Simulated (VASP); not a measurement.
**InSe: formation energy of a vacancy on the In site**

Wanted: what a vacancy on the In site costs in InSe and how the lattice relaxes round it. The start is a cell from a database of measured crystal structures.

Main program and level: VASP 6.6.1; PBEsol; plane waves and PAW (In, Se), in the first sound run; inputs show where later runs differ.

The database entry behind the starting cell differs from later determinations by our own check (c about 1.7 % long), so it need not match the best structure at ambient conditions.

## 1. The host crystal

The structure is hexagonal, space group P6_3/mmc (No. 194). Conventional cell: a = 4.050 Å, b = 4.050 Å, c = 16.930 Å, α = 90.00°, β = 90.00°, γ = 120.00°. Nearest to In lie 3 Se at 2.52 Å. Nearest to Se lie 3 In at 2.52 Å. Farther neighbours and most contacts between anions are not listed.

Structure file:

```xyz
8
Lattice="4.0500 0.0000 0.0000 -2.0250 3.5074 0.0000 0.0000 0.0000 16.9300" Properties=species:S:1:pos:R:3 pbc="T T T"
In    2.0250    1.1691   14.2720
In    0.0000    2.3383    5.8070
In    2.0250    1.1691   11.1230
In    0.0000    2.3383    2.6580
Se    2.0250    1.1691    6.7381
Se    0.0000    2.3383   15.2031
Se    2.0250    1.1691    1.7269
Se    0.0000    2.3383   10.1919
```

## 2. The host at zero pressure

The later steps need the crystal at this functional's own lattice; a raised cutoff keeps the stress reliable while the cell changes.

Contents of INCAR:

```
SYSTEM = InSe
PREC = Accurate
ENCUT = 350
EDIFF = 1E-06
NELM = 120
ISMEAR = 0
SIGMA = 0.05
LREAL = .FALSE.
ALGO = Normal
GGA = PS
NBANDS = 26
LORBIT = 11
LWAVE = .FALSE.
LCHARG = .FALSE.
KPAR = 4
IBRION = 2
NSW = 40
ISIF = 3
EDIFFG = -0.02
POTIM = 0.4
```

Contents of POSCAR:

```
InSe
1.0
    4.0500000000      0.0000000000      0.0000000000
   -2.0250000000      3.5074028853      0.0000000000
    0.0000000000      0.0000000000     16.9300000000
In Se
4 4
Direct
    0.6666666667      0.3333333333      0.8430000000
    0.3333333333      0.6666666667      0.3430000000
    0.6666666667      0.3333333333      0.6570000000
    0.3333333333      0.6666666667      0.1570000000
    0.6666666667      0.3333333333      0.3980000000
    0.3333333333      0.6666666667      0.8980000000
    0.6666666667      0.3333333333      0.1020000000
    0.3333333333      0.6666666667      0.6020000000
```

Contents of KPOINTS:

```
Automatic mesh
0
Gamma
5 5 2
0 0 0
```

Potentials, in the order of the species: In and Se (PBE family, release 64).

On the command line:

```sh
> mpirun -np 4 vasp_std
```

The log of the run:

```text
[banner, memory and clock lines left out]
running    4 mpi-ranks, on    1 nodes
 distrk:  each k-point on    1 cores,    4 groups
 distr:  one band on    1 cores,    1 groups

 POSCAR found type information on POSCAR InSe
 POSCAR found :  2 types and       8 ions
|                                                                             |
|               ----> ADVICE to this user running VASP <----                  |
|                                                                             |
|     You enforced a specific xc type in the INCAR file but a different       |
|     [... a line on the potential file left out ...]
|     I HOPE YOU KNOW WHAT YOU ARE DOING!                                     |
|                                                                             |

 LDA part: xc-table for (Slater+PW92), standard interpolation
 POSCAR, INCAR and KPOINTS ok, starting setup
 FFT: planning ... GRIDC
 FFT: planning ... GRID_SOFT
 FFT: planning ... GRID
 WAVECAR not read
 entering main loop
       N       E                     dE             d eps       ncg     rms          rms(c)
DAV:   1     0.154327909933E+03    0.15433E+03   -0.10451E+04   520   0.803E+02
DAV:   2    -0.152227555767E+02   -0.16955E+03   -0.16372E+03   690   0.153E+02
DAV:   3    -0.300971064189E+02   -0.14874E+02   -0.14796E+02   664   0.513E+01
DAV:   4    -0.303240026889E+02   -0.22690E+00   -0.22656E+00   664   0.723E+00
DAV:   5    -0.303275434695E+02   -0.35408E-02   -0.35374E-02   686   0.863E-01    0.113E+01
DAV:   6    -0.294028864213E+02    0.92466E+00   -0.11807E+00   588   0.380E+00    0.679E+00
DAV:   7    -0.291550870517E+02    0.24780E+00   -0.85685E-01   624   0.315E+00    0.112E+00
DAV:   8    -0.291379070042E+02    0.17180E-01   -0.93879E-02   638   0.123E+00    0.567E-01
DAV:   9    -0.291389437575E+02   -0.10368E-02   -0.11444E-02   614   0.448E-01    0.114E-01
DAV:  10    -0.291387536081E+02    0.19015E-03   -0.10080E-03   624   0.124E-01    0.761E-02
DAV:  11    -0.291388565520E+02   -0.10294E-03   -0.24303E-04   606   0.655E-02    0.176E-02
DAV:  12    -0.291388566996E+02   -0.14762E-06   -0.19251E-05   662   0.170E-02    0.640E-03
DAV:  13    -0.291388591810E+02   -0.24814E-05   -0.46956E-06   584   0.911E-03    0.669E-03
DAV:  14    -0.291388594837E+02   -0.30267E-06   -0.55906E-07   408   0.317E-03
   1 F= -.29138859E+02 E0= -.29137896E+02  d E =-.291389E+02
 curvature:   0.00 expect dE= 0.000E+00 dE for cont linesearch  0.000E+00
 trial: gam= 0.00000 g(F)=  0.204E+01 g(S)=  0.203E+01 ort = 0.000E+00 (trialstep = 0.100E+01)
 search vector abs. value=  0.407E+01
 bond charge predicted
       N       E                     dE             d eps       ncg     rms          rms(c)
DAV:   1    -0.320792015237E+02   -0.29403E+01   -0.78357E+01   536   0.359E+01    0.780E+00
DAV:   2    -0.307395262143E+02    0.13397E+01   -0.55991E+00   582   0.105E+01    0.371E+00
DAV:   3    -0.304930406963E+02    0.24649E+00   -0.14279E+00   542   0.412E+00    0.166E+00
DAV:   4    -0.304471818395E+02    0.45859E-01   -0.56216E-02   592   0.114E+00    0.850E-01
DAV:   5    -0.304340007115E+02    0.13181E-01   -0.33011E-02   546   0.711E-01    0.324E-01
DAV:   6    -0.304344241082E+02   -0.42340E-03   -0.23284E-03   588   0.193E-01    0.167E-01
DAV:   7    -0.304346823619E+02   -0.25825E-03   -0.83227E-04   562   0.118E-01    0.647E-02
DAV:   8    -0.304347324139E+02   -0.50052E-04   -0.95665E-05   580   0.387E-02    0.153E-02
DAV:   9    -0.304347512746E+02   -0.18861E-04   -0.15560E-05   560   0.174E-02    0.502E-03
DAV:  10    -0.304347537162E+02   -0.24416E-05   -0.46045E-06   572   0.881E-03    0.192E-03
DAV:  11    -0.304347541694E+02   -0.45322E-06   -0.63094E-07   386   0.329E-03
   2 F= -.30434754E+02 E0= -.30434754E+02  d E =-.129589E+01
[... from here on, the cycles between the ionic steps are left out ...]
   3 F= -.30550171E+02 E0= -.30550171E+02  d E =-.141131E+01
   4 F= -.30818367E+02 E0= -.30818367E+02  d E =-.268196E+00
   5 F= -.30925275E+02 E0= -.30925270E+02  d E =-.375105E+00
   6 F= -.31007757E+02 E0= -.31007206E+02  d E =-.824812E-01
   7 F= -.31030564E+02 E0= -.31030564E+02  d E =-.105288E+00
   8 F= -.31034794E+02 E0= -.31034793E+02  d E =-.109519E+00
   9 F= -.31068878E+02 E0= -.31068878E+02  d E =-.340838E-01
  10 F= -.31071033E+02 E0= -.31071033E+02  d E =-.362393E-01
  11 F= -.31071023E+02 E0= -.31071023E+02  d E =-.362292E-01
 curvature:  -0.84 expect dE=-0.469E-03 dE for cont linesearch -0.940E-05
 ZBRENT: accuracy reached
 trial: gam=-0.03929 g(F)=  0.298E-03 g(S)=  0.259E-03 ort = 0.123E-02 (trialstep = 0.113E+01)
 search vector abs. value=  0.668E-03
 bond charge predicted
       N       E                     dE             d eps       ncg     rms          rms(c)
DAV:   1    -0.310715510493E+02   -0.52707E-03   -0.22040E-02   524   0.593E-01    0.977E-02
DAV:   2    -0.310713743524E+02    0.17670E-03   -0.70109E-04   600   0.117E-01    0.403E-02
DAV:   3    -0.310712860163E+02    0.88336E-04   -0.11143E-04   660   0.442E-02    0.183E-02
DAV:   4    -0.310712670427E+02    0.18974E-04   -0.48617E-05   632   0.296E-02    0.501E-03
DAV:   5    -0.310712673214E+02   -0.27866E-06   -0.46270E-06   518   0.840E-03
  12 F= -.31071267E+02 E0= -.31071267E+02  d E =-.243984E-03
 trial-energy change:   -0.000244  1 .order   -0.000262   -0.000573    0.000050
 step:   1.0205(harm=  1.0369)  dis= 0.00100  next Energy=   -31.071270 (dE=-0.246E-03)
 reached required accuracy - stopping structural energy minimisation
```

Elapsed: 3.2 min, on 4 MPI ranks of AMD EPYC 7R43, shared host; peak memory 1.1 GiB; 13 min of CPU time.

Lines that name or quote the potential files are left out of all logs, and their timing lines are given in words.

Parts of OUTCAR (step 2):

```text
ion  position               nearest neighbor table
   1  0.667  0.333  0.843-   6 2.52   6 2.52   6 2.52   3 3.15
   2  0.333  0.667  0.343-   5 2.52   5 2.52   5 2.52   4 3.15
   3  0.667  0.333  0.657-   8 2.52   8 2.52   8 2.52   1 3.15
   4  0.333  0.667  0.157-   7 2.52   7 2.52   7 2.52   2 3.15
   5  0.667  0.333  0.398-   2 2.52   2 2.52   2 2.52
   6  0.333  0.667  0.898-   1 2.52   1 2.52   1 2.52
   7  0.667  0.333  0.102-   4 2.52   4 2.52   4 2.52
   8  0.333  0.667  0.602-   3 2.52   3 2.52   3 2.52

  LATTYP: Found a hexagonal cell.
 ALAT       =     4.0500000000
 C/A-ratio  =     4.1802469136

 Subroutine GETGRP returns: Found 24 space group operations
 (whereof 12 operations were pure point group operations)

The static configuration has the point symmetry D_3d.
 The point group associated with its full space group is D_6h.

 Found     10 irreducible k-points:

   k-points           NKPTS =     10   k-points in BZ     NKDIM =     10   number of bands    NBANDS=     26

   dimension x,y,z NGX =    28 NGY =   28 NGZ =  108
   dimension x,y,z NGXF=    56 NGYF=   56 NGZF=  216

   ENCUT  =  350.0 eV  25.72 Ry    5.07 a.u.   6.18  6.18 25.83*2*pi/ulx,y,z

   NELECT =      36.0000    total number of electrons

 k-points in reciprocal lattice and weights: Automatic mesh
   0.00000000  0.00000000  0.00000000       0.020
   0.20000000  0.00000000  0.00000000       0.120
   0.40000000 -0.00000000  0.00000000       0.120
   0.20000000  0.20000000  0.00000000       0.120
   0.40000000  0.20000000  0.00000000       0.120
   0.00000000  0.00000000  0.50000000       0.020
   0.20000000  0.00000000  0.50000000       0.120
   0.40000000 -0.00000000  0.50000000       0.120
   0.20000000  0.20000000  0.50000000       0.120
   0.40000000  0.20000000  0.50000000       0.120

 average (electrostatic) potential at core
       1 -39.6005       2 -39.6005       3 -39.6005       4 -39.6005       5 -55.2880
       6 -55.2880       7 -55.2880       8 -55.2880

 E-fermi :   2.8063

 k-point     1 :       0.0000    0.0000    0.0000
  band No.  band energies     occupation
    ...
     14       1.4695      2.00000
     15       1.4695      2.00000
     16       1.5483      2.00000
     17       1.5483      2.00000
     18       2.6091      2.00000
     19       3.0030      0.00000
     20       4.2490      0.00000
     21       4.6877      0.00000
     22       4.6896      0.00000
     23       6.8404      0.00000
    ...

 k-point     2 :       0.2000    0.0000    0.0000
  band No.  band energies     occupation
    ...
     14       0.9829      2.00000
     15       1.0724      2.00000
     16       1.2025      2.00000
     17       1.6233      2.00000
     18       2.2659      2.00000
     19       4.4582      0.00000
     20       4.7680      0.00000
     21       4.9592      0.00000
     22       5.3369      0.00000
     23       6.3475      0.00000
    ...

 k-point     3 :       0.4000   -0.0000    0.0000
  band No.  band energies     occupation
    ...
     14       0.5325      2.00000
     15       0.6523      2.00000
     16       0.7191      2.00000
     17       0.9914      2.00000
     18       1.4342      2.00000
     19       3.8606      0.00000
     20       4.0240      0.00000
     21       4.5506      0.00000
     22       4.6329      0.00000
     23       5.9930      0.00000
    ...

  Total       -0.0052216     -0.0052216      0.0203610      0.0000000     -0.0000000      0.0000000
  in kB       -0.0349837     -0.0349837      0.1364152      0.0000000     -0.0000000      0.0000000
  external PRESSURE =       0.0221492 kB  Pullay stress =       0.0000000 kB

  energy-cutoff  :      350.00
  volume of cell :      239.14
      direct lattice vectors                 reciprocal lattice vectors
     4.028603798  0.000000000  0.000000000     0.248224956  0.143312745 -0.000000000
    -2.014301899  3.488873231  0.000000000    -0.000000000  0.286625490  0.000000000
     0.000000000 -0.000000000 17.014036000     0.000000000  0.000000000  0.058775002

 POSITION                                       TOTAL-FORCE (eV/Angst)
 -----------------------------------------------------------------------------------
      2.01430      1.16296     14.14559        -0.000000     -0.000000      0.003675
     -0.00000      2.32592      5.63857         0.000000      0.000000      0.003675
      2.01430      1.16296     11.37546         0.000000      0.000000     -0.003675
     -0.00000      2.32592      2.86845         0.000000      0.000000     -0.003675
      2.01430      1.16296      6.92482        -0.000000      0.000000      0.014775
     -0.00000      2.32592     15.43184         0.000000     -0.000000      0.014775
      2.01430      1.16296      1.58220        -0.000000      0.000000     -0.014775
     -0.00000      2.32592     10.08922         0.000000     -0.000000     -0.014775
 -----------------------------------------------------------------------------------
    total drift:                               -0.000000      0.000000      0.000000

  FREE ENERGIE OF THE ION-ELECTRON SYSTEM (eV)
  ---------------------------------------------------
  free  energy   TOTEN  =       -31.0712673214 eV

  energy  without entropy=      -31.0712673212  energy(sigma->0) =      -31.07126732

 reached required accuracy - stopping structural energy minimisation

 total charge
# of ion       s       p       d       tot
------------------------------------------
    1        1.215   1.280   0.179   2.673
    2        1.215   1.280   0.179   2.673
    3        1.215   1.280   0.179   2.673
    4        1.215   1.280   0.179   2.673
    5        1.476   2.320   0.019   3.816
    6        1.476   2.320   0.019   3.816
    7        1.476   2.320   0.019   3.816
    8        1.476   2.320   0.019   3.816
--------------------------------------------------
tot         10.762  14.402   0.792  25.956

[... 3 further parts left out ...]
```

CONTCAR:

```
InSe
   1.00000000000000
     4.0286037980425409    0.0000000000000000    0.0000000000000000
    -2.0143018990212704    3.4888732308612251    0.0000000000000000
     0.0000000000000000   -0.0000000000000000   17.0140359999747197
  In              Se
     4     4
Direct
     0.6666666667000030    0.3333333332999970    0.8314070554302396
     0.3333333332999970    0.6666666667000030    0.3314070554302395
     0.6666666667000030    0.3333333332999970    0.6685929445697604
     0.3333333332999970    0.6666666667000030    0.1685929445697603
     0.6666666667000030    0.3333333332999970    0.4070062333830776
     0.3333333332999970    0.6666666667000030    0.9070062333830775
     0.6666666667000030    0.3333333332999970    0.0929937666169225
     0.3333333332999970    0.6666666667000030    0.5929937666169225
```

The gap is read on the k-mesh alone, so it is an upper bound where the band edges lie off the mesh. The PAW data sets were made with PBE, which is usual practice but a small mismatch for other functionals. The data set In keeps the semicore shell frozen, which is cheaper and a little less accurate. The run keeps the 24 symmetry operations of its start, so it cannot find a distortion of lower symmetry.

Step by step:

```csv
step,energy less that of the first step (eV),largest force (eV/Å),pressure (GPa),volume (Å³)
1,0.0000,2.9903,6.62,240.49
2,-1.2959,0.3267,-3.90,276.39
3,-1.4113,0.9333,-2.21,267.18
4,-1.6795,0.5037,-1.50,256.92
5,-1.7864,0.2224,-0.35,246.05
6,-1.8689,0.2855,0.43,240.90
7,-1.8917,0.3675,1.56,234.34
8,-1.8959,0.3451,1.21,236.17
9,-1.9300,0.0605,-0.26,239.79
10,-1.9322,0.0325,0.02,239.10
11,-1.9322,0.0362,0.04,239.04
12,-1.9324,0.0148,0.00,239.14
```

```csv
"conventional cell, symmetrised",before,after,change
a (Å),4.050,4.029,-0.5 %
b (Å),4.050,4.029,-0.5 %
c (Å),16.930,17.014,+0.5 %
volume (Å³/atom),30.06,29.89,-0.6 %
```

The atoms that moved most (Å, as changes of fractional coordinates times the final cell):

```csv
atom,dx,dy,dz,length
In2,0.000,0.000,-0.197,0.197
In3,0.000,0.000,0.197,0.197
In4,0.000,0.000,0.197,0.197
In1,0.000,0.000,-0.197,0.197
Se5,0.000,0.000,0.153,0.153
Se6,0.000,0.000,0.153,0.153
Se8,0.000,0.000,-0.153,0.153
Se7,0.000,0.000,-0.153,0.153
```

The relaxed structure:

```xyz
8
Lattice="4.0286 0.0000 0.0000 -2.0143 3.4889 0.0000 0.0000 0.0000 17.0140" Properties=species:S:1:pos:R:3 pbc="T T T"
In    2.0143    1.1630   14.1456
In    0.0000    2.3259    5.6386
In    2.0143    1.1630   11.3755
In    0.0000    2.3259    2.8684
Se    2.0143    1.1630    6.9248
Se    0.0000    2.3259   15.4318
Se    2.0143    1.1630    1.5822
Se    0.0000    2.3259   10.0892
```

A gap read on the k-mesh alone can miss the band edges.

This step gave:

```
electronic cycles                               : 100
electrons                                       : 36
free energy (TOTEN)                             : -31.07 eV
Fermi energy                                    : 2.806 eV
labelled metallic, from the levels on this mesh : no
gap on the k-mesh                               : 0.3939 eV
least direct gap on the k-mesh                  : 0.3939 eV
```

The run ended after 12 ionic steps, 1.932 eV below its first step, once forces and stress met EDIFFG = -0.02.

[end of part 1 of 9]

[Lines on the potential files, build, host, timing and source positions are cut from VASP's logs without a mark.]

[Logs are printed without paths, hosts, clocks, repeated set-up lines and the standing remarks that a program may print on its own settings, such as how far it seeks lower states.]

[Hosts, paths, dates, database ids (printed as entryN), source tags and the programs' standing remarks are cut or masked in the printed files.]

[In band tables of VASP the shares of atoms and orbitals are scaled to a sum of 1 inside the atoms' spheres.]

[Runs that stopped without an error message from VASP are left out.]
